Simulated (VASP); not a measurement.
Energy against volume of Cu$_{3}$Au (L1_2). Calculation: vdW-DF-cx, VASP's PBE PAW potentials (set 64) (plane waves; VASP 6.6.1). Numerical set-up: 520 eV cut-off, 8×8×8 Γ-centred mesh, first-order Methfessel-Paxton smearing of 0.10 eV, potentials Cu Au.

| V (Å³/atom) | E (eV/atom) |
|---|---|
| 12.207 | -1.02234 |
| 12.596 | -1.04321 |
| 12.986 | -1.04991 |
| 13.375 | -1.04478 |

**Question.** Fit these four points and predict the energy of the run at 13.765 Å³/atom.

**Answer.** A cubic in V^(−2/3), the third-order Birch-Murnaghan form, passes through the four points with V0 = 13.00 Å³/atom and B0 = 161 GPa, and gives -1.0298 eV/atom there. The run gave -1.0298 eV/atom, -0.0 meV/atom from the fit; all five points give B0 = 161 GPa.

The compound is Cu3Au in the L1_2 structure. It was relaxed first.
